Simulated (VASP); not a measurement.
Here is the system:

Cs has the cubic space group Im-3m (No. 229), the bcc (W type) structure, Pearson symbol cI2. Conventional cell: a = b = c = 6.2554 Å, α = β = γ = 90.00°. Cs on 2a sees 8 Cs at 5.417 Å (cubic). (Neighbours: up to the widest gap in distance over summed covalent radii, below 1.35, at either atom.)
(The calculation used a cell of 1 atom; values per cell refer to that cell.)

The numbers are results of r2SCAN meta-GGA, VASP's PBE PAW potentials (set 64) (plane waves; VASP), not measurements. Numerical set-up: 480 eV cut-off, 8×8×8 Γ-centred mesh, first-order Methfessel-Paxton smearing of 0.10 eV, potentials Cs_sv.

Each relaxation starts from this cell and keeps its bcc symmetry; other phases were not tried. Real Cs leaves the bcc structure well below the pressures used here, so the compressed cells are hypothetical.

The cell is relaxed at 10 GPa. What happens?

The volume per atom goes from 122.39 to 34.61 Å³ (-71.7 %), and the cell becomes a = 4.1059 Å, b = 4.1059 Å, c = 4.1059 Å, α = 90.00°, β = 90.00°, γ = 90.00°, space group Im-3m.

The cell is relaxed at 15 GPa. What happens?

The volume per atom goes from 122.39 to 30.74 Å³ (-74.9 %), and the cell becomes a = 3.9467 Å, b = 3.9467 Å, c = 3.9467 Å, α = 90.00°, β = 90.00°, γ = 90.00°, space group Im-3m.

Failed runs are left out, and for metals the shear rows, which the mesh's noise covers.

The compound is Cs in the bcc structure.
